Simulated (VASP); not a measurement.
Method: PBE GGA with D3 dispersion (Becke-Johnson damping), VASP's PBE PAW potentials (set 64) (plane waves; VASP).

VASP input:

**KPOINTS**
```
K-points
0
G
 6 6 1
```

INCAR:
```
NELM = 100   # most electronic steps
ALGO = Normal   # blocked Davidson
IVDW = 12   # D3, Becke-Johnson
ISMEAR = 1   # Methfessel-Paxton
PREC = Normal
LMAXMIX = 6
LCHARG = .FALSE.
IDIPOL = 3
SYSTEM = C on Au
LASPH = .TRUE.
GGA = PE
LORBIT = 11   # lm-projected
ENCUT = 450
LVHAR = .TRUE.
NELMIN = 4
SYMPREC = 1E-4
EDIFF = 1E-6   # SCF stop (eV)
LREAL = Auto
LWAVE = .FALSE.
SIGMA = 0.1
LDIPOL = .TRUE.
DIPOL = 0.5 0.5 0.5
```

### POSCAR
```
C on Au
1
    4.9200000000     0.0000000000     0.0000000000
   -2.4600000000     4.2608450000     0.0000000000
    0.0000000000     0.0000000000    24.9667670000
Au C
12 8
Direct
  1.0000000000   0.0000000000   0.2852113155
  0.3331833178   0.0000000000   0.3886793796
  0.3363092430   0.3363092430   0.4867783475
  1.0000000000   0.0000000000   0.5813330964
  0.3333330000   0.6666670000   0.2851308237
  0.6668166822   0.6668166822   0.3886793796
  0.6636907570   0.0000000000   0.4867783475
  0.3333330000   0.6666670000   0.5847764579
  0.6666670000   0.3333330000   0.2851308237
  1.0000000000   0.3331833178   0.3886793796
  0.0000000000   0.6636907570   0.4867783475
  0.6666670000   0.3333330000   0.5847764579
  0.3355072160   0.1673608585   0.7084170171
  0.1673608585   0.3355072160   0.7084170171
  0.3333330000   0.6666670000   0.7083218705
  0.1681473575   0.8326391415   0.7084170171
  0.8326391415   0.1681473575   0.7084170171
  0.6666670000   0.3333330000   0.7083218705
  0.8318526425   0.6644927840   0.7084170171
  0.6644927840   0.8318526425   0.7084170171
```

POTCAR, in this order: Au C (PBE.64 set). Program: vasp_std. Read from the step before: WAVECAR.

Output of the run:

File OSZICAR:
```
       N       E                     dE             d eps       ncg     rms          rms(c)
DAV:   1    -0.110353244482E+03   -0.11035E+03   -0.42676E-03  1858   0.424E-01    0.131E-01
DAV:   2    -0.110380203383E+03   -0.26959E-01   -0.12333E-01  1802   0.232E+00    0.544E-01
DAV:   3    -0.110352055142E+03    0.28148E-01   -0.74206E-02  1908   0.183E+00    0.786E-02
DAV:   4    -0.110351956602E+03    0.98540E-04   -0.76368E-04  1482   0.864E-02    0.424E-02
DAV:   5    -0.110351925508E+03    0.31094E-04   -0.46620E-05  1670   0.259E-02    0.268E-02
DAV:   6    -0.110351895539E+03    0.29969E-04   -0.92857E-06  1580   0.212E-02    0.111E-02
DAV:   7    -0.110351891192E+03    0.43468E-05   -0.12976E-05  1428   0.156E-02    0.308E-03
DAV:   8    -0.110351891869E+03   -0.67732E-06   -0.34786E-06  1244   0.667E-03
   1 F= -.11797013E+03 E0= -.11796926E+03  d E =-.261754E-02
```

### OUTCAR
```
------------------------ aborting loop because EDIFF is reached ----------------------------------------
 Edisp (eV)   -7.61824
  FORCE on cell =-STRESS in cart. coord.  units (eV):
  Direction    XX          YY          ZZ          XY          YZ          ZX
  --------------------------------------------------------------------------------------
  Total      -1.23390    -1.23390     1.52828     0.00000     0.00000     0.00000
  in kB      -3.77718    -3.77718     4.67831     0.00000     0.00000     0.00000
  external pressure =       -0.96 kB  Pullay stress =        0.00 kB
  volume of cell :      523.39
      direct lattice vectors                 reciprocal lattice vectors
     4.920000000  0.000000000  0.000000000     0.203252033  0.117347615  0.000000000
    -2.460000000  4.260845000  0.000000000     0.000000000  0.234695231  0.000000000
     0.000000000  0.000000000 24.966767000     0.000000000  0.000000000  0.040053244
 POSITION                                       TOTAL-FORCE (eV/Angst)
 -----------------------------------------------------------------------------------
      0.00000      0.00000      7.12080        -0.000000      0.000000      0.214993
      1.63926      0.00000      9.70407        -0.000830      0.000000     -0.179085
      0.82732      1.43296     12.15328        -0.039398     -0.068239     -0.290591
      0.00000      0.00000     14.51401        -0.000000     -0.000000      0.204212
     -0.00000      2.84056      7.11879        -0.000000      0.000000      0.216798
      1.64037      2.84120      9.70407         0.000415      0.000719     -0.179085
      3.26536      0.00000     12.15328         0.078796     -0.000000     -0.290591
     -0.00000      2.84056     14.59998        -0.000000      0.000000     -0.034745
      2.46000      1.42028      7.11879        -0.000000      0.000000      0.216798
     -0.81963      1.41964      9.70407         0.000415     -0.000719     -0.179085
     -1.63268      2.82788     12.15328        -0.039398      0.068239     -0.290591
      2.46000      1.42028     14.59998        -0.000000      0.000000     -0.034745
      1.23899      0.71310     17.68688        -0.800708     -0.280647      0.106802
     -0.00193      1.42954     17.68688         0.157307     -0.833757      0.106802
     -0.00000      2.84056     17.68451        -0.000000      0.000000     -0.007550
     -1.22101      3.54775     17.68688        -0.800708      0.280647      0.106802
      3.68294      0.71645     17.68688         0.643401     -0.553110      0.106802
      2.46000      1.42028     17.68451        -0.000000      0.000000     -0.007550
      2.45806      2.83130     17.68688         0.157307      0.833757      0.106802
      1.22295      3.54440     17.68688         0.643401      0.553110      0.106802
 -----------------------------------------------------------------------------------
    total drift:                               -0.000002     -0.000003      0.020896
  FREE ENERGIE OF THE ION-ELECTRON SYSTEM (eV)
  ---------------------------------------------------
  free  energy   TOTEN  =      -117.9701322668 eV

  energy  without entropy=     -117.9675147231  energy(sigma->0) =     -117.96925975

 total charge

# of ion       s       p       d       tot
------------------------------------------
    1        0.568   0.266   8.752   9.586
    2        0.537   0.327   8.768   9.632
    3        0.536   0.345   8.779   9.660
    4        0.577   0.301   8.761   9.638
    5        0.568   0.265   8.752   9.586
    6        0.537   0.327   8.768   9.632
    7        0.536   0.345   8.779   9.660
    8        0.574   0.291   8.763   9.629
    9        0.568   0.265   8.752   9.586
   10        0.537   0.327   8.768   9.632
   11        0.536   0.345   8.779   9.660
   12        0.574   0.291   8.763   9.629
   13        0.866   1.787   0.000   2.653
   14        0.866   1.787   0.000   2.653
   15        0.872   1.810   0.000   2.682
   16        0.866   1.787   0.000   2.653
   17        0.866   1.787   0.000   2.653
   18        0.872   1.810   0.000   2.682
   19        0.866   1.787   0.000   2.653
   20        0.866   1.787   0.000   2.653
--------------------------------------------------
tot         13.589  18.038 105.184 136.810
```
(Selected blocks of OUTCAR.)

This is a single-point run: its electronic steps converged, but the atoms were not relaxed, and forces of up to 0.86 eV/Å remain.  At this cut-off the stress carries a Pulay error, which pulls relaxed volumes low.

The cell is a graphene sheet on a four-layer gold slab, with the gold compressed in plane to fit the graphene.
